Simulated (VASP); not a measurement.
# LuBSe3 (R-3c) in VASP: single point with LDA

Aim: the single point of LuBSe3 with LDA.

Everything below comes from runs of VASP 6.6.1. Logs are shortened: lines on timing, memory, paths and dates and some standing lists are left out, and cuts for length are marked.

### Step 1. The cell of the first run

The structure is trigonal, space group R-3c (No. 167). Conventional cell: a = 6.340 Å, b = 6.340 Å, c = 19.669 Å, α = 90.00°, β = 90.00°, γ = 120.00°. Within 3.6 Å of Lu (site symmetry -3) lie 6 Se at 2.75 Å. B (site symmetry 32) has 3 Se at 1.93 Å within 2.6 Å. Within 2.6 Å of Se (site symmetry 2) lie 1 B at 1.93 Å.

### Step 2. Single point, LDA

The input, INCAR:

```
SYSTEM = LuBSe3
PREC     = Accurate       ! precision mode
ENCUT    = 520            ! plane-wave cutoff, eV
EDIFF    = 1E-7           ! SCF threshold, eV
ISMEAR   = 0              ! smearing method
SIGMA    = 0.01           ! smearing width, eV
LREAL    = .False.        ! projectors in reciprocal space
LASPH    = .True.         ! aspherical terms in the spheres
NELM     = 80             ! most SCF steps
ALGO     = Normal         ! electronic algorithm
ISIF     = 2              ! what is computed and relaxed
LWAVE    = .False.        ! write WAVECAR
LCHARG   = .False.        ! write CHGCAR
GGA      = CA             ! functional
NBANDS   = 57             ! bands
```

The input, KPOINTS:

```
regular mesh
0
Gamma
  6 6 6
  0 0 0
```

The input, POSCAR:

```
LuBSe3
1.0
    3.1699487161      1.8301707445      6.5563942166
   -3.1699487161      1.8301707445      6.5563942166
    0.0000000000     -3.6603414891      6.5563942166
Lu B Se
2 2 6
Direct
    0.0000000000      0.0000000000      0.0000000000
    0.5000000000      0.5000000000      0.5000000000
    0.2500000000      0.2500000000      0.2500000000
    0.7500000000      0.7500000000      0.7500000000
    0.2500000000      0.5547307664      0.9452692336
    0.9452692336      0.2500000000      0.5547307664
    0.4452692336      0.0547307664      0.7500000000
    0.7500000000      0.4452692336      0.0547307664
    0.0547307664      0.7500000000      0.4452692336
    0.5547307664      0.9452692336      0.2500000000
```

Potentials or basis: VASP PAW PBE potentials, release 64 (Lu, B, Se).

Command:

```bash
$ cat potpaw_PBE.64/Lu/POTCAR potpaw_PBE.64/B/POTCAR potpaw_PBE.64/Se/POTCAR > POTCAR
$ mpirun -np 1 vasp_std > vasp.out
```

OUTCAR:

```text
SYSTEM = LuBSe3
   PREC = Accurate
   ENCUT = 520
   EDIFF = 1E-7
   ISMEAR = 0
   LREAL = .False.
   LASPH = .True.
   NELM = 80
   ISIF = 2
   GGA = CA

 ion  position               nearest neighbor table
   1  0.000  0.000  0.000-   7 2.75  10 2.75   9 2.75   6 2.75   5 2.75   8 2.75
   2  0.500  0.500  0.500-   7 2.75  10 2.75   8 2.75   5 2.75   9 2.75   6 2.75
   3  0.250  0.250  0.250-   5 1.93   6 1.93  10 1.93
   4  0.750  0.750  0.750-   8 1.93   9 1.93   7 1.93
   5  0.250  0.555  0.945-   3 1.93   2 2.75   1 2.75
   6  0.945  0.250  0.555-   3 1.93   1 2.75   2 2.75
   7  0.445  0.055  0.750-   4 1.93   2 2.75   1 2.75
   8  0.750  0.445  0.055-   4 1.93   2 2.75   1 2.75
   9  0.055  0.750  0.445-   4 1.93   1 2.75   2 2.75
  10  0.555  0.945  0.250-   3 1.93   2 2.75   1 2.75

  LATTYP: Found a trigonal (rhomboedric) cell.
 ALAT       =     7.5089549832
 COS(alpha) =     0.6435690020

  Lattice vectors:

 A1 = (   3.1699487161,   1.8301707445,   6.5563942166)
 A2 = (  -3.1699487161,   1.8301707445,   6.5563942166)
 A3 = (   0.0000000000,  -3.6603414891,   6.5563942166)

Analysis of symmetry for initial positions (statically):
=====================================================================
 Subroutine PRICEL returns:
 Original cell was already a primitive cell.

 Routine SETGRP: Setting up the symmetry group for a
 trigonal (rhombohedral) supercell.

 Subroutine GETGRP returns: Found 12 space group operations
 (whereof  6 operations were pure point group operations)
 out of a pool of 12 trial point group operations.

The static configuration has the point symmetry S_6 .
 The point group associated with its full space group is D_3d.

Analysis of symmetry for dynamics (positions and initial velocities):
=====================================================================
 Subroutine PRICEL returns:
 Original cell was already a primitive cell.

 Routine SETGRP: Setting up the symmetry group for a
 trigonal (rhombohedral) supercell.

 Subroutine GETGRP returns: Found 12 space group operations
 (whereof  6 operations were pure point group operations)
 out of a pool of 12 trial point group operations.

The dynamic configuration has the point symmetry S_6 .
 The point group associated with its full space group is D_3d.

 Subroutine INISYM returns: Found 12 space group operations
 (whereof  6 operations are pure point group operations),
 and found     1 'primitive' translations

----------------------------------------------------------------------------------------

                                     Primitive cell

  volume of cell :     228.2234

  direct lattice vectors                    reciprocal lattice vectors
     3.169948716  1.830170744  6.556394217     0.157731258  0.091066184  0.050840953
    -3.169948716  1.830170744  6.556394217    -0.157731258  0.091066184  0.050840953
     0.000000000 -3.660341489  6.556394217     0.000000000 -0.182132369  0.050840953

  length of vectors
     7.508954983  7.508954983  7.508954983     0.189095220  0.189095220  0.189095220

  position of ions in fractional coordinates (direct lattice)
     0.000000000  0.000000000  0.000000000
     0.500000000  0.500000000  0.500000000
     0.250000000  0.250000000  0.250000000
     0.750000000  0.750000000  0.750000000
     0.250000000  0.554730766  0.945269234
     0.945269234  0.250000000  0.554730766
     0.445269234  0.054730766  0.750000000
     0.750000000  0.445269234  0.054730766
     0.054730766  0.750000000  0.445269234
     0.554730766  0.945269234  0.250000000

  ion indices of the primitive-cell ions
   primitive index   ion index
                 1           1
                 2           2
                 3           3
                 4           4
                 5           5
                 6           6
                 7           7
                 8           8
                 9           9
                10          10

----------------------------------------------------------------------------------------

 KPOINTS: regular mesh

Automatic generation of k-mesh.
 Grid dimensions read from file:
 generate k-points for:    6    6    6

 Generating k-lattice:

  Cartesian coordinates                     Fractional coordinates (reciprocal lattice)
     0.026288543  0.015177697  0.008473492     0.166666667 -0.000000000  0.000000000
    -0.026288543  0.015177697  0.008473492    -0.000000000  0.166666667  0.000000000
     0.000000000 -0.030355395  0.008473492     0.000000000  0.000000000  0.166666667

  Length of vectors
     0.031515870  0.031515870  0.031515870

  Shift w.r.t. Gamma in fractional coordinates (k-lattice)
     0.000000000  0.000000000  0.000000000

 Subroutine IBZKPT returns following result:
 ===========================================

 Found     32 irreducible k-points:

 Following reciprocal coordinates:
            Coordinates               Weight
  0.000000  0.000000  0.000000      1.000000
  0.166667  0.000000 -0.000000      6.000000
  0.333333  0.000000  0.000000      6.000000
  0.500000  0.000000 -0.000000      3.000000
  0.166667  0.166667 -0.000000      6.000000
  0.333333  0.166667  0.000000     12.000000
[... 16 lines left out ...]
  0.500000  0.500000  0.166667      6.000000
 -0.333333  0.500000  0.166667     12.000000
 [... further k-points ...]
   k-points           NKPTS =     32   k-points in BZ     NKDIM =     32   number of bands    NBANDS=     57
   number of dos      NEDOS =    301   number of ions     NIONS =     10
   total plane-waves  NPLWV = 175616
   dimension x,y,z NGX =    56 NGY =   56 NGZ =   56
   dimension x,y,z NGXF=   112 NGYF=  112 NGZF=  112
   ions per type =               2   2   6
   NGX,Y,Z   is equivalent  to a cutoff of  12.40, 12.40, 12.40 a.u.
   NGXF,Y,Z  is equivalent  to a cutoff of  24.80, 24.80, 24.80 a.u.
 SYSTEM =  LuBSe3
   PREC   = accura    normal or accurate (medium, high low for compatibility)
   ISTART =      0    job   : 0-new  1-cont  2-samecut
   ICHARG =      2    charge: 1-file 2-atom 10-const
   ISPIN  =      1    spin polarized calculation?
   LNONCOLLINEAR =      F non collinear calculations
   LSORBIT =      F    spin-orbit coupling
   LASPH  =      T    aspherical Exc in radial PAW
   ENCUT  =  520.0 eV  38.22 Ry    6.18 a.u.  13.96 13.96 13.96*2*pi/ulx,y,z
   NELM   =     80;   NELMIN=  2; NELMDL= -5     # of ELM steps
   EDIFF  = 0.1E-06   stopping-criterion for ELM
   LREAL  =      F    real-space projection
   EDIFFG = 0.1E-05   stopping-criterion for IOM
   NSW    =      0    number of steps for IOM
   IBRION =     -1    ionic relax: 0-MD 1-quasi-New 2-CG
   NFREE  =      0    steps in history (QN), initial steepest desc. (CG)
   ISIF   =      2    stress and relaxation
   ISYM   =      2    0-nonsym 1-usesym 2-fastsym
   POTIM  = 0.5000    time-step for ionic-motion
   TEBEG  =    0.0;   TEEND  =   0.0 temperature during run
   PSTRESS=    0.0 pullay stress
   NELECT =      92.0000    total number of electrons
   NUPDOWN=      -1.0000    fix difference up-down
   EMIN   =  10.00;   EMAX   =-10.00  energy-range for DOS
   EFERMI =   0.00;   METHOD = LEGACY
   ISMEAR =     0;   SIGMA  =   0.01  broadening in eV -4-tet -1-fermi 0-gaus
   EFERMI_NEDOS =   21; number of points for ismear=-14 and -15
   IALGO  =     38    algorithm
   IMIX   =      4    mixing-type and parameters
     AMIX     =   0.40;   BMIX     =  1.00
     AMIX_MAG =   1.60;   BMIX_MAG =  1.00
  volume/ion in A,a.u.               =      22.82       154.01
  Fermi-wavevector in a.u.,A,eV,Ry     =   1.209346  2.285333 19.898776  1.462519
  Thomas-Fermi vector in A             =   2.344927
   LORBIT       =      0    0 simple, 1 ext, 2 COOP (PROOUT), +10 PAW based schemes
   GGA     = CA    functional components
   LHFCALC =     F    Hartree Fock is set to
   AEXX    =    0.0000 exact exchange contribution
   IVDW    =     0    specifies the selected vdW correction
   LEPSILON=     F    determine dielectric tensor
   LRPA    =     F    only Hartree local field effects (RPA)
 non-spin polarized calculation
 Gauss-broadening in eV      SIGMA  =   0.01
  energy-cutoff  :      520.00
  volume of cell :      228.22
 maximum number of plane-waves:      6180
   NGX = 27   NGY = 27   NGZ = 27

 number of electron      91.9999992 magnetization

 Free energy of the ion-electron system (eV)
  ---------------------------------------------------
  ext. energy  EPLUGINS =         0.00000000
  ---------------------------------------------------
  free energy    TOTEN  =       -58.09033808 eV

  energy without entropy =      -58.09033808  energy(sigma->0) =      -58.09033808

 E-fermi :   2.4818     XC(G=0):  -9.8747

 val. band max:        2.3383078940   @ k =   0.0000   0.0000   0.0000
 cond. band min:       3.7620704193   @ k =   0.5000   0.5000  -0.0000
 fundamental gap:      1.4237625253
 Fermi energy:         2.4818123217

 k-point     1 :       0.0000    0.0000    0.0000
  band No.  band energies     occupation
      1     -53.4234      2.00000
      2     -53.4232      2.00000
      3     -24.3603      2.00000
      4     -24.3603      2.00000
      5     -24.3484      2.00000
      6     -24.3484      2.00000
[... 49 lines left out ...]
     56       7.2825      0.00000
     57       7.2943      0.00000

 k-point     2 :       0.1667    0.0000   -0.0000
  band No.  band energies     occupation
      1     -53.4234      2.00000
      2     -53.4232      2.00000
      3     -24.3597      2.00000
      4     -24.3596      2.00000
      5     -24.3493      2.00000
      6     -24.3493      2.00000
[... 49 lines left out ...]
     56       7.2232      0.00000
     57       7.5509      0.00000

 k-point     3 :       0.3333    0.0000    0.0000
  band No.  band energies     occupation
      1     -53.4233      2.00000
      2     -53.4232      2.00000
      3     -24.3577      2.00000
      4     -24.3575      2.00000
      5     -24.3518      2.00000
      6     -24.3515      2.00000
[... 1194 lines left out ...]
      1     -53.4233      2.00000
      2     -53.4233      2.00000
      3     -24.3605      2.00000
      4     -24.3580      2.00000
      5     -24.3529      2.00000
      6     -24.3485      2.00000
[... 49 lines left out ...]
     56       6.9057      0.00000
     57       7.5829      0.00000

 k-point    24 :      -0.3333    0.5000    0.1667
  band No.  band energies     occupation
      1     -53.4233      2.00000
      2     -53.4233      2.00000
      3     -24.3602      2.00000
      4     -24.3589      2.00000
      5     -24.3520      2.00000
      6     -24.3493      2.00000
[... 49 lines left out ...]
     56       6.9476      0.00000
     57       7.0882      0.00000

 [... further k-points ...]
[... 5 lines left out ...]
  --------------------------------------------------------------------------------------
  -------------------------------------------------------------------------------------
  Total        1.0000729      1.0000729      0.4457062      0.0000000     -0.0000000      0.0000000
  in kB        7.0207273      7.0207273      3.1289534      0.0000000     -0.0000000      0.0000000
  external PRESSURE =       5.7234693 kB  Pullay stress =       0.0000000 kB

 VOLUME and BASIS-vectors are now :
 -----------------------------------------------------------------------------
  energy-cutoff  :      520.00
  volume of cell :      228.22
      direct lattice vectors                 reciprocal lattice vectors
     3.169948716  1.830170744  6.556394217     0.157731258  0.091066184  0.050840953
    -3.169948716  1.830170744  6.556394217    -0.157731258  0.091066184  0.050840953
     0.000000000 -3.660341489  6.556394217     0.000000000 -0.182132369  0.050840953

 POSITION                                       TOTAL-FORCE (eV/Angst)
 -----------------------------------------------------------------------------------
      0.00000      0.00000      0.00000         0.000000     -0.000000     -0.000000
      0.00000     -0.00000      9.83459         0.000000     -0.000000     -0.000000
      0.00000     -0.00000      4.91730        -0.000000     -0.000000     -0.000000
      0.00000     -0.00000     14.75189         0.000000     -0.000000     -0.000000
     -0.96598     -1.98721     11.47369        -0.029811      0.051635     -0.000000
      2.20397      0.15704     11.47369        -0.029811     -0.051635     -0.000000
      1.23799     -1.83017      8.19549        -0.059623     -0.000000     -0.000000
      0.96598      1.98721      8.19549         0.029811     -0.051635     -0.000000
     -2.20397     -0.15704      8.19549         0.029811      0.051635     -0.000000
     -1.23799      1.83017     11.47369         0.059623     -0.000000      0.000000
 -----------------------------------------------------------------------------------
    total drift:                               -0.000000     -0.000000      0.000000

  FREE ENERGIE OF THE ION-ELECTRON SYSTEM (eV)
  ---------------------------------------------------
  free  energy   TOTEN  =       -58.0903380790 eV

  energy  without entropy=      -58.0903380790  energy(sigma->0) =      -58.09033808
```

Wall time 12 min (1 thread of Intel Xeon Platinum 8375C at 2.90GHz (Ice Lake), shared host); peak memory 0.56 GiB.

Results:

* Free energy: -58.0903 eV
* Pressure: 0.6 GPa
* Largest force: 0.060 eV/Å
* Band gap on the k mesh: 1.42 eV (least direct gap 1.82 eV)

Forces in eV/Å, atoms in the order of the input:
```
Lu   0.000  0.000  0.000
Lu   0.000  0.000  0.000
B    0.000  0.000  0.000
B    0.000  0.000  0.000
Se  -0.030  0.052  0.000
Se  -0.030 -0.052  0.000
Se  -0.060  0.000  0.000
Se   0.030 -0.052  0.000
Se   0.030  0.052  0.000
Se   0.060  0.000  0.000
```

Caveat: the PAW data sets were made with another functional, which shifts forces and pressure a little; spin-orbit coupling is left out, which moves the levels of the heavy elements.
